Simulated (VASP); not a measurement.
These are LDA (Ceperley-Alder, Perdew-Zunger), VASP's LDA PAW potentials (set 64) (plane waves; VASP) values and carry that method's errors.

A VASP calculation is set up with these files.

### KPOINTS
```
Automatic mesh
0
Gamma
20 20 11
0 0 0
```

**INCAR**
```
SYSTEM = Be
PREC = Accurate; ENCUT = 500; LREAL = F
LASPH = T
EDIFF = 1E-6; NELM = 100; ALGO = Normal
ISMEAR = 1; SIGMA = 0.1
IBRION = 2; NSW = 40; ISIF = 3
EDIFFG = -0.02; PSTRESS = 300
LWAVE = F; LCHARG = F
```

File POSCAR:
```
Be
1
    1.0502984430    -1.8191700597     0.0000000000
    1.0502984430     1.8191700597     0.0000000000
   -0.0000000000     0.0000000000     3.3394361221
Be
2
Direct
  0.3333330000   0.6666670000   0.2500000000
  0.6666670000   0.3333330000   0.7500000000
```

POTCAR, in this order: Be (LDA.64 set). Program: vasp_std.

### Question
Predict the energy per atom (σ→0, without the pressure-volume term) and band gap (on the k-mesh).

### Answer

- energy per atom (σ→0): -4.110 eV/atom
- band gap (on the k-mesh): none (metal, semimetal or under 0.01 eV)

File OSZICAR:
```
...
DAV:  10    -0.822098262611E+01    0.83740E-08   -0.34484E-09  2256   0.634E-04
   1 F= -.58315223E+01 E0= -.58315426E+01  d E =-.583152E+01
       N       E                     dE             d eps       ncg     rms          rms(c)
DAV:   1    -0.821958163745E+01    0.14010E-02   -0.25565E-03  3984   0.352E-01    0.164E-02
DAV:   2    -0.821957973164E+01    0.19058E-05   -0.89477E-06  3534   0.261E-02    0.986E-03
DAV:   3    -0.821957819384E+01    0.15378E-05   -0.10669E-06  3594   0.629E-03    0.164E-04
DAV:   4    -0.821957819363E+01    0.20643E-09   -0.97121E-09  1962   0.102E-03
   2 F= -.58317459E+01 E0= -.58317710E+01  d E =-.223582E-03
```

The compound is Be in the hcp structure. This run relaxes it under an external pressure of 30 GPa, from a cell already close to the relaxed one. The F and E0 in OSZICAR are for the whole cell of two atoms and include the pressure-volume term, which the energy per atom above leaves out. Symmetry was kept, so distortions that lower it aren't found.
